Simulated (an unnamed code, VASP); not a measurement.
**TiO2 in two plane-wave programs**

Aim: how closely do two programs agree when they are given the same cell, functional and k mesh? The cell is taken from a series of runs on this material, whose earlier steps may have relaxed, scaled, displaced or heated it; both programs get it as it stands.

Method: plane waves, with VASP 6.6.1 beside it; PBE, in the unnamed code.

**1. Set-up**

The cell holds 3 atoms: 1 Ti and 2 O. Cell: a = 2.900 Å, b = 2.967 Å, c = 28.308 Å, α = 90.0°, β = 90.0°, γ = 119.3°. Vacuum lies along c.

**2. VASP: zone-centre phonons, PBE, pair 1**

Second derivatives magnify differences that forces hide, and they need a tight electronic threshold.

Lines of VASP's logs that name or quote its potential files are left out.

Input file INCAR:

```
SYSTEM = TiO2
PREC = Accurate
ENCUT = 600
EDIFF = 1E-08
NELM = 120
ISMEAR = 0
SIGMA = 0.01
LREAL = .FALSE.
ALGO = Normal
GGA = PE
NBANDS = 18
LASPH = .TRUE.
LORBIT = 11
LWAVE = .FALSE.
LCHARG = .FALSE.
ISIF = 2
IBRION = 8
GGA_COMPAT = .FALSE.
EFERMI = MIDGAP
NELMDL = -8
KPAR = 2
```

Input file POSCAR:

```
TiO2
1.0
    2.8995945746      0.0000000000      0.0000000000
   -1.4497972873      2.5887861468      0.0000000000
    0.0000000000      0.0000000000     28.3080000000
Ti O
1 2
Direct
    0.0000000000      0.0000000000      0.3532570298
    0.3325953366      0.6651906733      0.3880166379
    0.6674046634      0.3348093267      0.3184974217
```

Input file KPOINTS:

```
Automatic mesh
0
Gamma
9 9 1
0 0 0
```

PAW data sets: Ti_sv and O (PBE family, release 64).

Command:

```console
> mpirun -np 2 vasp_std
```

Numbers of over 12 decimals in the logs are rounded to 6 here.

The program printed:

```text
[banner, memory and clock lines left out]
running    2 mpi-ranks, on    1 nodes
 distrk:  each k-point on    1 cores,    2 groups
 distr:  one band on    1 cores,    1 groups

 POSCAR found type information on POSCAR TiO
 POSCAR found :  2 types and       3 ions
 LDA part: xc-table for (Slater+PW92), standard interpolation
 POSCAR, INCAR and KPOINTS ok, starting setup
 FFT: planning ... GRIDC
 FFT: planning ... GRID_SOFT
 FFT: planning ... GRID
 WAVECAR not read
 entering main loop
       N       E                     dE             d eps       ncg     rms          rms(c)
DAV:   1     0.238649377801E+03    0.23865E+03   -0.12400E+04  1100   0.118E+03
DAV:   2     0.332464566420E+01   -0.23532E+03   -0.22583E+03  1218   0.305E+02
DAV:   3    -0.330881739187E+02   -0.36413E+02   -0.36271E+02  1370   0.123E+02
DAV:   4    -0.345295359338E+02   -0.14414E+01   -0.14393E+01  1284   0.237E+01
DAV:   5    -0.346061214886E+02   -0.76586E-01   -0.76577E-01  1376   0.428E+00
DAV:   6    -0.346072487280E+02   -0.11272E-02   -0.11272E-02  1304   0.550E-01
DAV:   7    -0.346072818632E+02   -0.33135E-04   -0.33135E-04  1374   0.808E-02
DAV:   8    -0.346072820917E+02   -0.22855E-06   -0.22848E-06  1296   0.826E-03    0.224E+01
DAV:   9    -0.272300798080E+02    0.73772E+01   -0.49796E+01  1192   0.811E+01    0.969E+00
DAV:  10    -0.267106741327E+02    0.51941E+00   -0.13323E+01  1148   0.344E+01    0.738E+00
DAV:  11    -0.266395428879E+02    0.71131E-01   -0.33661E+00   990   0.224E+01    0.407E+00
DAV:  12    -0.264763503161E+02    0.16319E+00   -0.64727E-01   998   0.845E+00    0.141E+00
DAV:  13    -0.264677195265E+02    0.86308E-02   -0.21529E-02  1136   0.158E+00    0.101E+00
DAV:  14    -0.264577199024E+02    0.99996E-02   -0.36152E-02  1098   0.231E+00    0.111E-01
[...]
DAV:  24    -0.264583193904E+02   -0.13142E-04   -0.70422E-07  1170   0.467E-03    0.139E-03
DAV:  25    -0.264583212021E+02   -0.18118E-05   -0.27183E-08  1064   0.161E-03    0.845E-04
DAV:  26    -0.264583233611E+02   -0.21589E-05   -0.34823E-08  1112   0.136E-03    0.426E-04
DAV:  27    -0.264583236005E+02   -0.23945E-06   -0.99108E-10   808   0.336E-04    0.287E-04
DAV:  28    -0.264583238193E+02   -0.21878E-06   -0.30390E-09   724   0.592E-04    0.990E-05
DAV:  29    -0.264583238412E+02   -0.21864E-07   -0.22466E-10   752   0.255E-04    0.531E-05
DAV:  30    -0.264583238546E+02   -0.13459E-07   -0.60328E-11   656   0.109E-04    0.911E-06
DAV:  31    -0.264583238582E+02   -0.36007E-08    0.18999E-10   624   0.408E-05
   1 F= -.26458324E+02 E0= -.26458324E+02  d E =0.000000E+00
 Linear response reoptimize wavefunctions to high precision
DAV:   1    -0.264583238639E+02   -0.56307E-08    0.19528E-10   742   0.312E-05
DAV:   2    -0.264583238639E+02    0.18190E-11    0.20107E-10   624   0.100E-05
 Linear response DOF=           6
 Linear response progress:
  Degree of freedom:   1/  6
       N       E                     dE             d eps       ncg     rms          rms(c)
RMM:   1    -0.701278424643E+00   -0.70128E+00    0.81046E+00   910   0.127E+02
RMM:   2    -0.674009141860E+00    0.27269E-01   -0.14754E-01  1514   0.371E+00    0.278E-01
RMM:   3    -0.672276829717E+00    0.17323E-02   -0.27205E-02  1806   0.992E-01    0.148E-01
RMM:   4    -0.671483104135E+00    0.79373E-03   -0.15560E-02  1906   0.509E-01    0.253E-02
RMM:   5    -0.672348604385E+00   -0.86550E-03   -0.28763E-03  2104   0.206E-01    0.235E-02
RMM:   6    -0.673291150449E+00   -0.94255E-03   -0.36679E-04  1946   0.842E-02    0.969E-03
RMM:   7    -0.673717944755E+00   -0.42679E-03   -0.13418E-04  1989   0.480E-02    0.648E-03
RMM:   8    -0.673602722797E+00    0.11522E-03   -0.60893E-05  2096   0.254E-02    0.193E-03
RMM:   9    -0.673491560181E+00    0.11116E-03   -0.34230E-05  2069   0.156E-02    0.207E-03
RMM:  10    -0.673574110616E+00   -0.82550E-04   -0.22764E-05  1986   0.973E-03    0.283E-04
RMM:  11    -0.673583680792E+00   -0.95702E-05   -0.14858E-05  2232   0.575E-03    0.393E-04
RMM:  12    -0.673583269068E+00    0.41172E-06   -0.75936E-06  2265   0.368E-03    0.353E-04
RMM:  13    -0.673584049371E+00   -0.78030E-06   -0.61320E-06  2191   0.257E-03    0.328E-04
[...]
first order change of Fermi-energy   0.26746E-02
 force on displaced ion       1 direction 2 :   0.000  -1.937   1.799
 Linear response progress:
  Degree of freedom:   3/  6
       N       E                     dE             d eps       ncg     rms          rms(c)
RMM:   1    -0.104110309382E+01   -0.10411E+01    0.66502E-01   909   0.125E+02
RMM:   2    -0.100724703611E+01    0.33856E-01   -0.15897E-01  1547   0.354E+00    0.307E-01
RMM:   3    -0.100248239180E+01    0.47646E-02   -0.28809E-02  1756   0.101E+00    0.177E-01
RMM:   4    -0.100126255104E+01    0.12198E-02   -0.21256E-02  1765   0.676E-01    0.719E-02
RMM:   5    -0.100214084586E+01   -0.87829E-03   -0.37813E-03  1943   0.272E-01    0.390E-02
RMM:   6    -0.100313535663E+01   -0.99451E-03   -0.36172E-04  1927   0.101E-01    0.215E-02
RMM:   7    -0.100431370690E+01   -0.11784E-02   -0.14745E-04  1806   0.675E-02    0.123E-02
RMM:   8    -0.100397628935E+01    0.33742E-03   -0.58827E-05  1859   0.390E-02    0.290E-03
RMM:   9    -0.100398285860E+01   -0.65693E-05   -0.23586E-05  1864   0.235E-02    0.178E-03
[...]
RMM:  34    -0.100401326750E+01   -0.74975E-08   -0.26536E-07  1896   0.397E-05    0.111E-05
RMM:  35    -0.100401327294E+01   -0.54402E-08   -0.28329E-07  1858   0.345E-05    0.117E-05
RMM:  36    -0.100401327600E+01   -0.30615E-08   -0.34127E-07  1857   0.302E-05    0.122E-05
 first order change of Fermi-energy  -0.54728E-03
 force on displaced ion       1 direction 3 :  -0.000   1.787 -28.536
 Linear response progress:
  Degree of freedom:   4/  6
       N       E                     dE             d eps       ncg     rms          rms(c)
RMM:   1    -0.371536507224E+00   -0.37154E+00    0.14718E-01  3429   0.406E+00
RMM:   2    -0.355727988598E+00    0.15809E-01   -0.16718E-02  2792   0.104E+00    0.186E-01
RMM:   3    -0.357896854678E+00   -0.21689E-02   -0.45451E-03  3249   0.354E-01    0.102E-01
RMM:   4    -0.359894709575E+00   -0.19979E-02   -0.12582E-03  3225   0.209E-01    0.264E-02
RMM:   5    -0.360231453458E+00   -0.33674E-03   -0.45920E-04  3700   0.965E-02    0.672E-03
RMM:   6    -0.360230087205E+00    0.13663E-05   -0.98777E-05  3645   0.440E-02    0.456E-03
RMM:   7    -0.360203278712E+00    0.26808E-04   -0.27813E-05  3659   0.234E-02    0.256E-03
RMM:   8    -0.360196073157E+00    0.72056E-05   -0.16303E-05  3656   0.129E-02    0.104E-03
RMM:   9    -0.360208950510E+00   -0.12877E-04   -0.12429E-05  3653   0.700E-03    0.353E-04
RMM:  10    -0.360210864417E+00   -0.19139E-05   -0.17373E-06  3763   0.389E-03    0.117E-04
RMM:  11    -0.360210895200E+00   -0.30783E-07   -0.67435E-06  3745   0.222E-03    0.464E-05
RMM:  12    -0.360210474786E+00    0.42041E-06   -0.16569E-06  3793   0.135E-03    0.568E-05
RMM:  13    -0.360210519519E+00   -0.44733E-07   -0.20088E-06  3778   0.754E-04    0.259E-05
RMM:  14    -0.360210483518E+00    0.36000E-07   -0.65841E-07  3861   0.448E-04    0.155E-05
RMM:  15    -0.360210359091E+00    0.12443E-06   -0.65322E-07  3756   0.260E-04    0.850E-06
RMM:  16    -0.360210261586E+00    0.97505E-07   -0.27395E-07  3709   0.162E-04    0.103E-05
RMM:  17    -0.360210286518E+00   -0.24932E-07   -0.27500E-07  3682   0.977E-05    0.600E-06
RMM:  18    -0.360210278892E+00    0.76255E-08   -0.25384E-08  3765   0.604E-05    0.278E-06
 first order change of Fermi-energy  -0.77667E-03
 force on displaced ion       2 direction 1 :  -8.120   0.022  -0.004
 Linear response progress:
  Degree of freedom:   5/  6
       N       E                     dE             d eps       ncg     rms          rms(c)
RMM:   1    -0.371467603822E+00   -0.37147E+00    0.15278E-01  2060   0.402E+00
RMM:   2    -0.356260980889E+00    0.15207E-01   -0.16525E-02  1719   0.104E+00    0.184E-01
RMM:   3    -0.358376687438E+00   -0.21157E-02   -0.45011E-03  1987   0.350E-01    0.101E-01
RMM:   4    -0.360330748985E+00   -0.19541E-02   -0.11409E-03  1944   0.209E-01    0.281E-02
RMM:   5    -0.360606738872E+00   -0.27599E-03   -0.44722E-04  2197   0.105E-01    0.193E-02
RMM:   6    -0.360679385276E+00   -0.72646E-04   -0.10623E-04  2081   0.583E-02    0.613E-03
RMM:   7    -0.360649878778E+00    0.29506E-04   -0.46440E-05  2285   0.322E-02    0.280E-03
RMM:   8    -0.360648321791E+00    0.15570E-05   -0.17239E-05  2254   0.160E-02    0.176E-03
RMM:   9    -0.360650800303E+00   -0.24785E-05   -0.12203E-05  2256   0.900E-03    0.597E-04
RMM:  10    -0.360650770977E+00    0.29326E-07   -0.62716E-06  2296   0.511E-03    0.447E-04
RMM:  11    -0.360649590424E+00    0.11806E-05   -0.50759E-06  2274   0.294E-03    0.139E-04
RMM:  12    -0.360648858549E+00    0.73188E-06   -0.40984E-06  2338   0.175E-03    0.100E-04
RMM:  13    -0.360648329153E+00    0.52940E-06   -0.15378E-06  2293   0.103E-03    0.273E-05
RMM:  14    -0.360648268009E+00    0.61144E-07   -0.14733E-06  2356   0.617E-04    0.132E-05
RMM:  15    -0.360648263863E+00    0.41454E-08   -0.13676E-07  2280   0.355E-04    0.755E-06
RMM:  16    -0.360648260430E+00    0.34335E-08   -0.34554E-07  2312   0.214E-04    0.414E-06
RMM:  17    -0.360648217448E+00    0.42982E-07   -0.69985E-08  2322   0.128E-04    0.431E-06
RMM:  18    -0.360648223574E+00   -0.61266E-08   -0.10668E-07  2192   0.841E-05    0.410E-06
RMM:  19    -0.360648221663E+00    0.19115E-08   -0.73106E-08  2305   0.504E-05    0.963E-07
 first order change of Fermi-energy   0.44072E+00
 force on displaced ion       2 direction 2 :   0.000  -7.356   0.681
 Linear response progress:
  Degree of freedom:   6/  6
       N       E                     dE             d eps       ncg     rms          rms(c)
RMM:   1    -0.420404223244E+00   -0.42040E+00    0.13564E-01  2016   0.391E+00
RMM:   2    -0.403004614047E+00    0.17400E-01   -0.15491E-02  1764   0.935E-01    0.286E-01
RMM:   3    -0.404089849768E+00   -0.10852E-02   -0.27325E-03  1852   0.310E-01    0.156E-01
RMM:   4    -0.405258500761E+00   -0.11687E-02   -0.15047E-03  1761   0.243E-01    0.693E-02
RMM:   5    -0.405411738422E+00   -0.15324E-03   -0.45820E-04  1941   0.131E-01    0.275E-02
RMM:   6    -0.405210101663E+00    0.20164E-03   -0.14797E-04  2055   0.738E-02    0.113E-02
RMM:   7    -0.405166920783E+00    0.43181E-04   -0.58971E-05  2103   0.399E-02    0.112E-02
RMM:   8    -0.405054638956E+00    0.11228E-03   -0.12023E-05  1917   0.272E-02    0.403E-03
RMM:   9    -0.405075604421E+00   -0.20965E-04   -0.80925E-06  2115   0.140E-02    0.123E-03
RMM:  10    -0.405034381603E+00    0.41223E-04   -0.10125E-05  1956   0.103E-02    0.186E-03
RMM:  11    -0.405032389232E+00    0.19924E-05   -0.11486E-05  2132   0.601E-03    0.541E-04
RMM:  12    -0.405018741681E+00    0.13648E-04    0.20311E-06  2111   0.363E-03    0.240E-04
RMM:  13    -0.405016526268E+00    0.22154E-05    0.20925E-06  2254   0.221E-03    0.282E-04
RMM:  14    -0.405016018728E+00    0.50754E-06    0.16828E-06  2182   0.132E-03    0.144E-04
RMM:  15    -0.405014539112E+00    0.14796E-05    0.11762E-06  2129   0.886E-04    0.466E-05
RMM:  16    -0.405013847415E+00    0.69170E-06    0.82734E-07  2193   0.482E-04    0.320E-05
RMM:  17    -0.405013476940E+00    0.37048E-06    0.20485E-07  2110   0.309E-04    0.373E-05
RMM:  18    -0.405013378717E+00    0.98222E-07    0.24495E-07  2117   0.198E-04    0.670E-06
RMM:  19    -0.405013286359E+00    0.92359E-07    0.27448E-07  2148   0.125E-04    0.126E-05
RMM:  20    -0.405013194655E+00    0.91704E-07    0.16743E-07  2152   0.840E-05    0.324E-06
RMM:  21    -0.405013204540E+00   -0.98854E-08    0.75870E-08  2130   0.568E-05    0.324E-06
 first order change of Fermi-energy  -0.17708E+01
 force on displaced ion       2 direction 3 :  -0.000   0.686 -17.425
 Linear response finished
```

Hardware: 2 MPI ranks of AMD EPYC 7R43 (Zen 3), shared host.

OUTCAR, selected parts (step 2):

```text
ion  position               nearest neighbor table
   1  0.000  0.000  0.353-   3 1.95   2 1.95   3 1.95   2 1.95   3 1.98   2 1.98
   2  0.333  0.665  0.388-   1 1.95   1 1.95   1 1.98
   3  0.667  0.335  0.318-   1 1.95   1 1.95   1 1.98

  LATTYP: Found a base centered orthorhombic cell.
 ALAT       =     2.8995945746
 B/A-ratio  =     1.7856193893
 C/A-ratio  =     9.7627441602

 Subroutine GETGRP returns: Found  4 space group operations
 (whereof  2 operations were pure point group operations)

The static configuration has the point symmetry C_1h.
 The point group associated with its full space group is C_2h.

 Found     25 irreducible k-points:

   k-points           NKPTS =     25   k-points in BZ     NKDIM =     25   number of bands    NBANDS=     18

   dimension x,y,z NGX =    24 NGY =   24 NGZ =  240
   dimension x,y,z NGXF=    48 NGYF=   48 NGZF=  480

   ENCUT  =  600.0 eV  44.10 Ry    6.64 a.u.   5.79  5.93 56.54*2*pi/ulx,y,z

   NELECT =      24.0000    total number of electrons

 k-points in reciprocal lattice and weights: Automatic mesh
   0.00000000  0.00000000  0.00000000       0.012
   0.11111111  0.00000000  0.00000000       0.049
   0.22222222 -0.00000000  0.00000000       0.049
   0.33333333 -0.00000000  0.00000000       0.049
   0.44444444 -0.00000000  0.00000000       0.049
   0.00000000  0.11111111  0.00000000       0.025
   0.11111111  0.11111111  0.00000000       0.049
   0.22222222  0.11111111  0.00000000       0.049
   0.33333333  0.11111111  0.00000000       0.049
[...]
0.00000000  0.44444444  0.00000000       0.025
   0.11111111  0.44444444  0.00000000       0.025

 average (electrostatic) potential at core
       1 -86.8917       2 -80.1396       3 -80.1396

  Total        2.6715917      0.7039616      0.0268813      0.0000000     -0.0127725      0.0000000
  in kB       20.1436435      5.3078291      0.2026832      0.0000000     -0.0963038      0.0000000
  external PRESSURE =       8.5513853 kB  Pullay stress =       0.0000000 kB

  energy-cutoff  :      600.00
  volume of cell :      212.49
      direct lattice vectors                 reciprocal lattice vectors
     2.899594575  0.000000000  0.000000000     0.344875800  0.193140712  0.000000000
    -1.449797287  2.588786147  0.000000000     0.000000000  0.386281424  0.000000000
     0.000000000  0.000000000 28.308000000     0.000000000  0.000000000  0.035325703

 POSITION                                       TOTAL-FORCE (eV/Angst)
 -----------------------------------------------------------------------------------
      0.00000      0.00000     10.00000         0.000000      0.000000     -0.000000
     -0.00000      1.72204     10.98397         0.000000     -0.006520      0.056559
      1.44980      0.86675      9.01603         0.000000      0.006520     -0.056559
 -----------------------------------------------------------------------------------
    total drift:                               -0.000000      0.000002     -0.000011

 Eigenvectors and eigenvalues of the dynamical matrix
 ----------------------------------------------------

   1 f  =   19.107520 THz   120.056089 2PiTHz  637.358263 cm-1    79.022318 meV
             X         Y         Z           dx          dy          dz
      0.000000  0.000000 10.000000     0.000000    0.042385   -0.631547
     -0.000000  1.722036 10.983975     0.000000   -0.036455    0.546211
      1.449797  0.866750  9.016025    -0.000000   -0.036455    0.546211

   2 f  =   17.745921 THz   111.500910 2PiTHz  591.940209 cm-1    73.391199 meV
             X         Y         Z           dx          dy          dz
      0.000000  0.000000 10.000000     0.000000    0.000000   -0.000000
     -0.000000  1.722036 10.983975     0.000000   -0.048825    0.705419
      1.449797  0.866750  9.016025    -0.000000    0.048825   -0.705419

   3 f  =   15.018970 THz    94.366973 2PiTHz  500.978922 cm-1    62.113442 meV
             X         Y         Z           dx          dy          dz
      0.000000  0.000000 10.000000     0.000000   -0.000000   -0.000000
     -0.000000  1.722036 10.983975    -0.707107   -0.000000   -0.000000
      1.449797  0.866750  9.016025     0.707107    0.000000    0.000000

   4 f  =   14.471430 THz    90.926678 2PiTHz  482.714953 cm-1    59.849000 meV
             X         Y         Z           dx          dy          dz
      0.000000  0.000000 10.000000    -0.000000    0.000000   -0.000000
     -0.000000  1.722036 10.983975     0.000000   -0.705419   -0.048825
      1.449797  0.866750  9.016025    -0.000000    0.705419    0.048825

   5 f  =    6.125996 THz    38.490767 2PiTHz  204.341226 cm-1    25.335072 meV
             X         Y         Z           dx          dy          dz
      0.000000  0.000000 10.000000     0.632563   -0.000000    0.000000
     -0.000000  1.722036 10.983975    -0.547661   -0.000000    0.000000
      1.449797  0.866750  9.016025    -0.547661   -0.000000    0.000000

   6 f  =    4.812799 THz    30.239711 2PiTHz  160.537710 cm-1    19.904130 meV
             X         Y         Z           dx          dy          dz
      0.000000  0.000000 10.000000    -0.000000   -0.631287   -0.042574
     -0.000000  1.722036 10.983975     0.000000    0.546361    0.036345
      1.449797  0.866750  9.016025     0.000000    0.546361    0.036345

   7 f/i=    0.001525 THz     0.009584 2PiTHz    0.050882 cm-1     0.006309 meV
             X         Y         Z           dx          dy          dz
      0.000000  0.000000 10.000000    -0.000000    0.314729    0.707289
     -0.000000  1.722036 10.983975    -0.000000    0.182185    0.408843
      1.449797  0.866750  9.016025    -0.000000    0.182185    0.408843

   8 f/i=    0.002907 THz     0.018265 2PiTHz    0.096966 cm-1     0.012022 meV
             X         Y         Z           dx          dy          dz
      0.000000  0.000000 10.000000     0.774509    0.000000   -0.000000
     -0.000000  1.722036 10.983975     0.447290    0.000000   -0.000000
      1.449797  0.866750  9.016025     0.447290    0.000000   -0.000000

   9 f/i=    0.004107 THz     0.025803 2PiTHz    0.136986 cm-1     0.016984 meV
             X         Y         Z           dx          dy          dz
      0.000000  0.000000 10.000000    -0.000000    0.707549   -0.314767
     -0.000000  1.722036 10.983975    -0.000000    0.408618   -0.182152
      1.449797  0.866750  9.016025    -0.000000    0.408618   -0.182152

 ELASTIC MODULI CONTR FROM IONIC RELAXATION (kBar)
 Direction    XX          YY          ZZ          XY          YZ          ZX
 --------------------------------------------------------------------------------
 XX        -131.3864   -117.5036   -192.5822     -0.0000     38.7227      0.0000
 YY        -117.5036   -114.8473   -184.5339     -0.0000     -5.0380      0.0000
 ZZ        -192.5822   -184.5339   -297.7845     -0.0000      6.7611      0.0000
 XY          -0.0000     -0.0000     -0.0000     -5.6534     -0.0000     36.6840
 YZ          38.7227     -5.0380      6.7611     -0.0000   -172.6518      0.0000
 ZX           0.0000      0.0000      0.0000     36.6840      0.0000   -238.0385
 --------------------------------------------------------------------------------
```

(Continued in part 2 of 2.)

[Lines on the potential files, build, host, timing and source positions are cut from VASP's logs without a mark.]

[Logs are printed without paths, hosts, clocks, repeated set-up lines and the standing remarks that a program may print on its own settings, such as how far it seeks lower states.]

[Hosts, paths, dates, database ids (printed as entryN), source tags and the programs' standing remarks are cut or masked in the printed files.]

[VASP runs that did not converge can be left out without a line of their own.]
